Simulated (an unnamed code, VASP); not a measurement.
**Cross-check of CCl (Cl-CC-Cl chair bilayer, AA) between VASP and the unnamed code**

One calculation is typed for both programs; each brings its own data sets. How far apart do they land? The cell is taken from a series of runs on this material, whose earlier steps may have relaxed, scaled, displaced or heated it; both programs get it as it stands.

Main program and level: unnamed code; plane waves, with VASP 6.6.1 beside it; RPBE with D3(BJ).

**1. Set-up**

The cell holds 8 atoms: 4 Cl and 4 C. Cell: a = 2.849 Å, b = 2.849 Å, c = 28.690 Å, α = 90.0°, β = 90.0°, γ = 120.0°. Vacuum lies along c.

As a file:

```xyz
8
Lattice="2.8485 0.0000 0.0000 -1.4243 2.4669 0.0000 0.0000 0.0000 28.6901" Properties=species:S:1:pos:R:3
Cl    1.4243    0.8223    9.0000
Cl    0.0000    1.6446   12.9874
Cl    1.4243    0.8223   15.7027
Cl    0.0000    1.6446   19.6901
C     1.4243    0.8223   10.7466
C     0.0000    1.6446   11.2396
C     1.4243    0.8223   17.4504
C     0.0000    1.6446   17.9434
```

**2. VASP: single point, RPBE with D3(BJ)**

With cell and atoms fixed, the geometry can't cause a difference; cores, projectors, grids and the points listed under the comparison can.

Lines of VASP's logs that name or quote its potential files are left out.

Input file INCAR:

```
SYSTEM = CCl
PREC = Accurate
ENCUT = 520
EDIFF = 1E-06
NELM = 120
ISMEAR = -1
SIGMA = 0.02585
LREAL = .FALSE.
ALGO = Normal
GGA = RP
IVDW = 12
NBANDS = 30
LORBIT = 11
LWAVE = .FALSE.
LCHARG = .FALSE.
ISIF = 2
LDIPOL = .TRUE.
IDIPOL = 3
DIPOL = 0.5 0.5 0.5
LVHAR = .TRUE.
LASPH = .TRUE.
GGA_COMPAT = .FALSE.
EFERMI = MIDGAP
NELMDL = -8
KPAR = 2
```

Input file POSCAR:

```
CCl
1.0
    2.8485099391      0.0000000000      0.0000000000
   -1.4242549695      2.4668819702      0.0000000000
    0.0000000000      0.0000000000     28.6900578639
Cl C
4 4
Direct
    0.6666666666      0.3333333332      0.3136975200
    0.3333333332      0.6666666666      0.4526791648
    0.6666666666      0.3333333332      0.5473208352
    0.3333333332      0.6666666666      0.6863024800
    0.6666666666      0.3333333332      0.3745769262
    0.3333333332      0.6666666666      0.3917608156
    0.6666666666      0.3333333332      0.6082391844
    0.3333333332      0.6666666666      0.6254230738
```

Input file KPOINTS:

```
Automatic mesh
0
Gamma
24 24 1
0 0 0
```

The projector-augmented-wave data sets are Cl and C (PBE family, release 64).

Started as:

```console
$ mpirun -np 2 vasp_std
```

Numbers of over 12 decimals in the logs are rounded to 6 here.

What it wrote:

```text
[banner, memory and clock lines left out]
running    2 mpi-ranks, on    1 nodes
 distrk:  each k-point on    1 cores,    2 groups
 distr:  one band on    1 cores,    1 groups

 POSCAR found type information on POSCAR ClC
 POSCAR found :  2 types and       8 ions
|                                                                             |
|               ----> ADVICE to this user running VASP <----                  |
|                                                                             |
|     You enforced a specific xc type in the INCAR file but a different       |
|     [... a line on the potential file left out ...]
|     I HOPE YOU KNOW WHAT YOU ARE DOING!                                     |
|                                                                             |

 LDA part: xc-table for (Slater+PW92), standard interpolation
 POSCAR, INCAR and KPOINTS ok, starting setup
 FFT: planning ... GRIDC
 FFT: planning ... GRID_SOFT
 FFT: planning ... GRID
 WAVECAR not read
 entering main loop
       N       E                     dE             d eps       ncg     rms          rms(c)
DAV:   1     0.367090834029E+03    0.36709E+03   -0.19166E+04  3660   0.123E+03
DAV:   2     0.701079588906E+01   -0.36008E+03   -0.34359E+03  5190   0.255E+02
DAV:   3    -0.344247018945E+02   -0.41435E+02   -0.40763E+02  4510   0.960E+01
DAV:   4    -0.355896431021E+02   -0.11649E+01   -0.11570E+01  5068   0.178E+01
DAV:   5    -0.356229119703E+02   -0.33269E-01   -0.33214E-01  5510   0.286E+00
DAV:   6    -0.356237480745E+02   -0.83610E-03   -0.83575E-03  5200   0.396E-01
DAV:   7    -0.356237777107E+02   -0.29636E-04   -0.29633E-04  5630   0.708E-02
DAV:   8    -0.356237788268E+02   -0.11162E-05   -0.11160E-05  4648   0.111E-02    0.248E+01
DAV:   9    -0.351900057203E+02    0.43377E+00   -0.35618E-01  4554   0.327E+00    0.146E+01
DAV:  10    -0.350715937708E+02    0.11841E+00   -0.52311E-01  4912   0.391E+00    0.172E+00
DAV:  11    -0.350692281028E+02    0.23657E-02   -0.30851E-02  4884   0.978E-01    0.513E-01
DAV:  12    -0.350663152875E+02    0.29128E-02   -0.44767E-03  5018   0.372E-01    0.125E-01
DAV:  13    -0.350653164150E+02    0.99887E-03   -0.69589E-04  4962   0.152E-01    0.638E-02
DAV:  14    -0.350650166193E+02    0.29980E-03   -0.15886E-04  4554   0.763E-02    0.280E-02
[...]
DAV:  20    -0.350657345656E+02   -0.66225E-04   -0.42919E-06  3962   0.701E-03    0.118E-03
DAV:  21    -0.350657433836E+02   -0.88179E-05   -0.38410E-07  3980   0.264E-03    0.101E-03
DAV:  22    -0.350657484369E+02   -0.50533E-05   -0.10785E-07  3564   0.133E-03    0.406E-04
DAV:  23    -0.350657589368E+02   -0.10500E-04   -0.84000E-07  3858   0.253E-03    0.850E-04
DAV:  24    -0.350657608269E+02   -0.18901E-05   -0.49632E-08  3790   0.869E-04    0.592E-04
DAV:  25    -0.350657629785E+02   -0.21517E-05   -0.38399E-08  3498   0.774E-04    0.425E-04
DAV:  26    -0.350657641663E+02   -0.11878E-05   -0.14874E-08  3452   0.435E-04    0.248E-04
DAV:  27    -0.350657647097E+02   -0.54335E-06   -0.84466E-09  3352   0.333E-04
   1 F= -.40006028E+02 E0= -.40006028E+02  d E =-.110025E-11
```

From OUTCAR (step 2):

```text
ion  position               nearest neighbor table
   1  0.667  0.333  0.314-   5 1.75
   2  0.333  0.667  0.453-   6 1.75
   3  0.667  0.333  0.547-   7 1.75
   4  0.333  0.667  0.686-   8 1.75
   5  0.667  0.333  0.375-   6 1.72   6 1.72   6 1.72   1 1.75
   6  0.333  0.667  0.392-   5 1.72   5 1.72   5 1.72   2 1.75
   7  0.667  0.333  0.608-   8 1.72   8 1.72   8 1.72   3 1.75
   8  0.333  0.667  0.625-   7 1.72   7 1.72   7 1.72   4 1.75

  LATTYP: Found a hexagonal cell.
 ALAT       =     2.8485099391
 C/A-ratio  =    10.0719528727

 Subroutine GETGRP returns: Found 12 space group operations
 (whereof 12 operations were pure point group operations)

The static configuration has the point symmetry D_3d.

 Found     61 irreducible k-points:

   k-points           NKPTS =     61   k-points in BZ     NKDIM =     61   number of bands    NBANDS=     30

   dimension x,y,z NGX =    24 NGY =   24 NGZ =  216
   dimension x,y,z NGXF=    48 NGYF=   48 NGZF=  432

   ENCUT  =  520.0 eV  38.22 Ry    6.18 a.u.   5.30  5.30 53.34*2*pi/ulx,y,z

   NELECT =      44.0000    total number of electrons

 k-points in reciprocal lattice and weights: Automatic mesh
   0.00000000  0.00000000  0.00000000       0.002
   0.04166667  0.00000000  0.00000000       0.010
   0.08333333  0.00000000  0.00000000       0.010
   0.12500000  0.00000000  0.00000000       0.010
   0.16666667  0.00000000  0.00000000       0.010
   0.20833333  0.00000000  0.00000000       0.010
   0.25000000  0.00000000  0.00000000       0.010
   0.29166667  0.00000000  0.00000000       0.010
   0.33333333  0.00000000  0.00000000       0.010
[...]
0.33333333  0.29166667  0.00000000       0.021
   0.33333333  0.33333333  0.00000000       0.003

 dipolmoment           0.000000      0.000000      0.000000 electrons x Angstroem

 average (electrostatic) potential at core
       1 -95.1456       2 -95.1946       3 -95.1946       4 -95.1456       5 -56.5782
       6 -56.5579       7 -56.5579       8 -56.5782

 E-fermi :   2.2436

 k-point     1 :       0.0000    0.0000    0.0000
  band No.  band energies     occupation
    ...
     18       0.4028      2.00000
     19       1.5584      2.00000
     20       1.5584      2.00000
     21       1.6385      2.00000
     22       1.6385      2.00000
     23       2.8487      0.00000
     24       3.3175      0.00000
     25       3.6352      0.00000
     26       3.7619      0.00000
     27       4.6257      0.00000
    ...

 k-point     2 :       0.0417    0.0000    0.0000
  band No.  band energies     occupation
    ...
     18       0.3862      2.00000
     19       1.4170      2.00000
     20       1.5039      2.00000
     21       1.5274      2.00000
     22       1.6125      2.00000
     23       2.8894      0.00000
     24       3.4002      0.00000
     25       3.7590      0.00000
     26       3.8435      0.00000
     27       4.6533      0.00000
    ...

 k-point     3 :       0.0833    0.0000    0.0000
  band No.  band energies     occupation
    ...
     18       0.3339      2.00000
     19       1.0250      2.00000
     20       1.1264      2.00000
     21       1.4389      2.00000
     22       1.5366      2.00000
     23       2.9950      0.00000
     24       3.5603      0.00000
     25       4.0469      0.00000
     26       4.0791      0.00000
     27       4.7140      0.00000
    ...

 Edisp (eV)   -4.94026

  Total      -0.16518    -0.16518    -0.99453    -0.00000     0.00000     0.00000
  in kB      -1.31268    -1.31268    -7.90371    -0.00000     0.00000     0.00000
  external pressure =       -3.51 kB  Pullay stress =        0.00 kB

  energy-cutoff  :      520.00
  volume of cell :      201.60
      direct lattice vectors                 reciprocal lattice vectors
     2.848509939  0.000000000  0.000000000     0.351060738  0.202685011  0.000000000
    -1.424254969  2.466881970  0.000000000     0.000000000  0.405370023  0.000000000
     0.000000000  0.000000000 28.690057864     0.000000000  0.000000000  0.034855280

 POSITION                                       TOTAL-FORCE (eV/Angst)
 -----------------------------------------------------------------------------------
      1.42425      0.82229      9.00000         0.000000     -0.000000      0.130663
     -0.00000      1.64459     12.98739         0.000000     -0.000000     -0.131674
      1.42425      0.82229     15.70267        -0.000000      0.000000      0.131674
     -0.00000      1.64459     19.69006        -0.000000      0.000000     -0.130663
      1.42425      0.82229     10.74663         0.000000     -0.000000     -0.116842
     -0.00000      1.64459     11.23964        -0.000000     -0.000000      0.116390
      1.42425      0.82229     17.45042        -0.000000     -0.000000     -0.116390
     -0.00000      1.64459     17.94342        -0.000000     -0.000000      0.116842
 -----------------------------------------------------------------------------------
    total drift:                                0.000001      0.000001      0.000000

  FREE ENERGIE OF THE ION-ELECTRON SYSTEM (eV)
  ---------------------------------------------------
  free  energy   TOTEN  =       -40.0060276017 eV

  energy  without entropy=      -40.0060276017  energy(sigma->0) =      -40.00602760

 vacuum level on the upper side and lower side of the slab         5.143         5.143

 total charge
# of ion       s       p       d       tot
------------------------------------------
    1        1.622   3.590   0.000   5.212
    2        1.625   3.587   0.000   5.212
    3        1.625   3.587   0.000   5.212
    4        1.622   3.590   0.000   5.212
    5        0.821   1.455   0.000   2.276
    6        0.821   1.456   0.000   2.277
    7        0.821   1.456   0.000   2.277
    8        0.821   1.455   0.000   2.276
--------------------------------------------------
tot          9.777  20.177   0.000  29.954

[... 3 further parts left out ...]
```

(Part 1 of 2 ends here.)

[Lines on the potential files, build, host, timing and source positions are cut from VASP's logs without a mark.]

[Logs are printed without paths, hosts, clocks, repeated set-up lines and the standing remarks that a program may print on its own settings, such as how far it seeks lower states.]

[Hosts, paths, dates, database ids (printed as entryN), source tags and the programs' standing remarks are cut or masked in the printed files.]

[VASP runs that did not converge can be left out without a line of their own.]
